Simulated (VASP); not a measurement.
Level of theory: PBEsol GGA, VASP's PBE PAW potentials (set 64) (plane waves; VASP 6.6.1).

Input for VASP

File POSCAR:
```
PbI2
1
    2.2711529570    -3.9337524701     0.0000000000
    2.2711529570     3.9337524701    -0.0000000000
    0.0000000000    -0.0000000000     6.9581603510
Pb I
1 2
Direct
  0.0000000000   1.0000000000   0.0000000000
  0.3333330000   0.6666670000   0.2675031218
  0.6666670000   0.3333330000   0.7324968782
```

KPOINTS:
```
Automatic mesh
0
Gamma
5 5 3
0 0 0
```

INCAR:
```
SYSTEM=PbI2
LMAXMIX=4   ! l cut-off of mixed one-centre charges
NELM=100
LASPH=T   ! aspherical one-centre terms
LREAL=F
ISMEAR=0
EDIFFG=-0.02   ! ionic stop
SIGMA=0.05   ! width (eV)
LCHARG=F
GGA=PS   ! PBEsol
IBRION=2   ! conjugate gradients
NSW=60
ISIF=3
ALGO=Normal
EDIFF=1E-6   ! SCF stop (eV)
PREC=Accurate
ENCUT=400   ! plane-wave cut-off (eV)
LWAVE=F
```

POTCAR, in this order: Pb_d I (PBE.64 set). Program: vasp_std.

Output

File OUTCAR:
```
 ion  position               nearest neighbor table
   1  0.000  0.000  0.000-   2 3.22   3 3.22   3 3.22   2 3.22   3 3.22   2 3.22
   2  0.333  0.667  0.268-   1 3.22   1 3.22   1 3.22
   3  0.667  0.333  0.732-   1 3.22   1 3.22   1 3.22
  LATTYP: Found a hexagonal cell.
 ALAT       =     4.5423060498
 C/A-ratio  =     1.5318563467
 Subroutine PRICEL returns:
 Original cell was already a primitive cell.
 Subroutine GETGRP returns: Found 12 space group operations
The static configuration has the point symmetry D_3d.
The dynamic configuration has the point symmetry D_3d.
 Subroutine INISYM returns: Found 12 space group operations
 Subroutine IBZKPT returns following result:
 Found     12 irreducible k-points:

 Following reciprocal coordinates:
            Coordinates               Weight
  0.000000  0.000000  0.000000      1.000000
  0.200000  0.000000  0.000000      6.000000
  0.400000  0.000000  0.000000      6.000000
  0.200000  0.200000  0.000000      6.000000
  0.400000  0.200000  0.000000      6.000000
  0.000000  0.000000  0.333333      2.000000
  0.200000  0.000000  0.333333      6.000000
...
```

**OSZICAR**
```
       N       E                     dE             d eps       ncg     rms          rms(c)
DAV:   1     0.213086577101E+03    0.21309E+03   -0.10429E+04   432   0.112E+03
DAV:   2     0.101398273204E+02   -0.20295E+03   -0.19858E+03   504   0.302E+02
DAV:   3    -0.892994056985E+01   -0.19070E+02   -0.18974E+02   542   0.101E+02
DAV:   4    -0.948665138548E+01   -0.55671E+00   -0.55619E+00   570   0.221E+01
DAV:   5    -0.949489067191E+01   -0.82393E-02   -0.82389E-02   556   0.239E+00    0.377E+00
DAV:   6    -0.934100672548E+01    0.15388E+00   -0.38858E-01   536   0.482E+00    0.246E+00
DAV:   7    -0.933472816633E+01    0.62786E-02   -0.15431E-01   528   0.218E+00    0.944E-01
DAV:   8    -0.933472984052E+01   -0.16742E-05   -0.21025E-02   470   0.138E+00    0.215E-01
DAV:   9    -0.933479526329E+01   -0.65423E-04   -0.22078E-03   484   0.387E-01    0.890E-02
DAV:  10    -0.933485328319E+01   -0.58020E-04   -0.23828E-04   458   0.135E-01    0.245E-02
DAV:  11    -0.933486055050E+01   -0.72673E-05   -0.29229E-05   510   0.342E-02    0.113E-02
DAV:  12    -0.933486036733E+01    0.18318E-06   -0.72256E-06   462   0.192E-02
   1 F= -.93348604E+01 E0= -.93348604E+01  d E =-.933486E+01
       N       E                     dE             d eps       ncg     rms          rms(c)
DAV:   1    -0.933612551849E+01   -0.12650E-02   -0.38083E-02   550   0.265E+00    0.179E-01
DAV:   2    -0.933517495242E+01    0.95057E-03   -0.20232E-03   550   0.647E-01    0.700E-02
DAV:   3    -0.933497001176E+01    0.20494E-03   -0.79675E-04   554   0.371E-01    0.298E-02
DAV:   4    -0.933496838121E+01    0.16305E-05   -0.17520E-05   446   0.387E-02    0.242E-02
DAV:   5    -0.933496511184E+01    0.32694E-05   -0.82525E-06   562   0.284E-02    0.631E-03
DAV:   6    -0.933496481841E+01    0.29343E-06   -0.79349E-07   228   0.115E-02
   2 F= -.93349648E+01 E0= -.93349648E+01  d E =-.104451E-03
       N       E                     dE             d eps       ncg     rms          rms(c)
DAV:   1    -0.933544036104E+01   -0.47525E-03   -0.14963E-02   552   0.166E+00    0.112E-01
DAV:   2    -0.933506768774E+01    0.37267E-03   -0.79332E-04   550   0.404E-01    0.440E-02
DAV:   3    -0.933498701022E+01    0.80678E-04   -0.31320E-04   554   0.232E-01    0.187E-02
DAV:   4    -0.933498611601E+01    0.89421E-06   -0.69158E-06   444   0.242E-02
   3 F= -.93349861E+01 E0= -.93349861E+01  d E =-.125749E-03
       N       E                     dE             d eps       ncg     rms          rms(c)
DAV:   1    -0.933672668249E+01   -0.17397E-02   -0.59324E-02   552   0.331E+00    0.223E-01
DAV:   2    -0.933524347654E+01    0.14832E-02   -0.31286E-03   550   0.802E-01    0.871E-02
DAV:   3    -0.933492363935E+01    0.31984E-03   -0.12449E-03   554   0.461E-01    0.381E-02
DAV:   4    -0.933492148944E+01    0.21499E-05   -0.27432E-05   448   0.482E-02    0.312E-02
DAV:   5    -0.933491686342E+01    0.46260E-05   -0.13334E-05   558   0.361E-02    0.801E-03
DAV:   6    -0.933491646284E+01    0.40058E-06   -0.13384E-06   236   0.150E-02
   4 F= -.93349165E+01 E0= -.93349165E+01  d E =-.560955E-04
       N       E                     dE             d eps       ncg     rms          rms(c)
DAV:   1    -0.933569670327E+01   -0.77984E-03   -0.23584E-02   552   0.208E+00    0.142E-01
DAV:   2    -0.933510019668E+01    0.59651E-03   -0.12651E-03   550   0.510E-01    0.554E-02
DAV:   3    -0.933497464613E+01    0.12555E-03   -0.49264E-04   556   0.291E-01    0.233E-02
DAV:   4    -0.933497517854E+01   -0.53242E-06   -0.11016E-05   446   0.305E-02    0.187E-02
DAV:   5    -0.933497550999E+01   -0.33144E-06   -0.50918E-06   534   0.222E-02
   5 F= -.93349755E+01 E0= -.93349755E+01  d E =-.115143E-03
       N       E                     dE             d eps       ncg     rms          rms(c)
DAV:   1    -0.933500869409E+01   -0.33516E-04   -0.94446E-04   552   0.418E-01    0.277E-02
DAV:   2    -0.933498514749E+01    0.23547E-04   -0.48465E-05   550   0.100E-01    0.108E-02
DAV:   3    -0.933498036482E+01    0.47827E-05   -0.19270E-05   554   0.575E-02    0.474E-03
DAV:   4    -0.933498052213E+01   -0.15731E-06   -0.37161E-07   222   0.599E-03
   6 F= -.93349805E+01 E0= -.93349805E+01  d E =-.120155E-03
       N       E                     dE             d eps       ncg     rms          rms(c)
DAV:   1    -0.933501063443E+01   -0.30270E-04   -0.88858E-04   552   0.404E-01    0.272E-02
DAV:   2    -0.933498783646E+01    0.22798E-04   -0.46736E-05   550   0.982E-02    0.105E-02
DAV:   3    -0.933498323583E+01    0.46006E-05   -0.18636E-05   554   0.564E-02    0.476E-03
DAV:   4    -0.933498338336E+01   -0.14753E-06   -0.36005E-07   222   0.585E-03
   7 F= -.93349834E+01 E0= -.93349834E+01  d E =-.123016E-03
       N       E                     dE             d eps       ncg     rms          rms(c)
DAV:   1    -0.933499083546E+01   -0.75996E-05   -0.21772E-04   552   0.200E-01    0.133E-02
DAV:   2    -0.933498513989E+01    0.56956E-05   -0.11245E-05   440   0.483E-02    0.520E-03
DAV:   3    -0.933498401013E+01    0.11298E-05   -0.43059E-06   332   0.283E-02    0.179E-03
DAV:   4    -0.933498412628E+01   -0.11615E-06   -0.48534E-07   222   0.769E-03
   8 F= -.93349841E+01 E0= -.93349841E+01  d E =-.123759E-03
       N       E                     dE             d eps       ncg     rms          rms(c)
DAV:   1    -0.933517868751E+01   -0.19468E-03   -0.97656E-03   450   0.862E-01    0.601E-02
DAV:   2    -0.933510509143E+01    0.73596E-04   -0.39964E-04   472   0.218E-01    0.304E-02
DAV:   3    -0.933506812978E+01    0.36962E-04   -0.83974E-05   502   0.123E-01    0.122E-02
DAV:   4    -0.933506537412E+01    0.27557E-05   -0.92254E-06   578   0.290E-02    0.492E-03
DAV:   5    -0.933506491075E+01    0.46337E-06   -0.49896E-07   222   0.118E-02
   9 F= -.93350649E+01 E0= -.93350649E+01  d E =-.807845E-04
       N       E                     dE             d eps       ncg     rms          rms(c)
DAV:   1    -0.933628914605E+01   -0.12238E-02   -0.87360E-02   450   0.258E+00    0.178E-01
DAV:   2    -0.933562314134E+01    0.66600E-03   -0.35699E-03   480   0.640E-01    0.910E-02
DAV:   3    -0.933529056914E+01    0.33257E-03   -0.74502E-04   502   0.361E-01    0.376E-02
DAV:   4    -0.933526769201E+01    0.22877E-04   -0.80247E-05   616   0.876E-02    0.155E-02
DAV:   5    -0.933526542485E+01    0.22672E-05   -0.81961E-06   586   0.350E-02    0.688E-03
DAV:   6    -0.933526568482E+01   -0.25998E-06   -0.97082E-07   240   0.854E-03
  10 F= -.93352657E+01 E0= -.93352657E+01  d E =-.281559E-03
       N       E                     dE             d eps       ncg     rms          rms(c)
DAV:   1    -0.933956551064E+01   -0.43001E-02   -0.34830E-01   448   0.516E+00    0.355E-01
DAV:   2    -0.933691825957E+01    0.26473E-02   -0.14215E-02   474   0.124E+00    0.182E-01
DAV:   3    -0.933558594183E+01    0.13323E-02   -0.29270E-03   500   0.699E-01    0.747E-02
DAV:   4    -0.933549366085E+01    0.92281E-04   -0.30607E-04   622   0.174E-01    0.307E-02
DAV:   5    -0.933548627169E+01    0.73892E-05   -0.33835E-05   606   0.704E-02    0.134E-02
DAV:   6    -0.933548746702E+01   -0.11953E-05   -0.45395E-06   446   0.171E-02    0.410E-03
DAV:   7    -0.933548782171E+01   -0.35469E-06   -0.23217E-07   254   0.569E-03
  11 F= -.93354878E+01 E0= -.93354878E+01  d E =-.503695E-03
```

### OUTCAR
```
------------------------ aborting loop because EDIFF is reached ----------------------------------------
  FORCE on cell =-STRESS in cart. coord.  units (eV):
  Direction    XX          YY          ZZ          XY          YZ          ZX
  --------------------------------------------------------------------------------------
  Total       -0.0087417     -0.0087417     -0.0290031      0.0000000     -0.0000000      0.0000000
  in kB       -0.1116397     -0.1116397     -0.3703949      0.0000000     -0.0000000      0.0000000
  external PRESSURE =      -0.1978914 kB  Pullay stress =       0.0000000 kB
  volume of cell :      125.46
      direct lattice vectors                 reciprocal lattice vectors
     2.269381995 -3.930685074  0.000000000     0.220324300 -0.127204289 -0.000000000
     2.269381995  3.930685074 -0.000000000     0.220324300  0.127204289 -0.000000000
     0.000000000  0.000000000  7.032076050    -0.000000000  0.000000000  0.142205516
  FREE ENERGIE OF THE ION-ELECTRON SYSTEM (eV)
  ---------------------------------------------------
  free  energy   TOTEN  =        -9.3354878217 eV

  energy  without entropy=       -9.3354878217  energy(sigma->0) =       -9.33548782

 reached required accuracy - stopping structural energy minimisation
```
(Selected blocks of OUTCAR.)

File CONTCAR:
```
PbI2
   1.00000000000000
     2.2693819954326018   -3.9306850743175441    0.0000000000000001
     2.2693819954326018    3.9306850743175441   -0.0000000000000001
     0.0000000000000000    0.0000000000000000    7.0320760499623356
  Pb              I
     1     2
Direct
     0.0000000000000000    0.0000000000000000    0.0000000000000000
     0.3333330000000032    0.6666669999999968    0.2655665747098766
     0.6666669999999968    0.3333330000000032    0.7344334252901233
```

Without a dispersion term in the relaxation, distances and binding between the weakly bound layers, chains or molecules are unreliable, and so is what depends on them.

The compound is PbI2 in the 1T layered structure. This run relaxes it. Symmetry was kept, so distortions that lower it aren't found. The start is the result of an earlier pass.
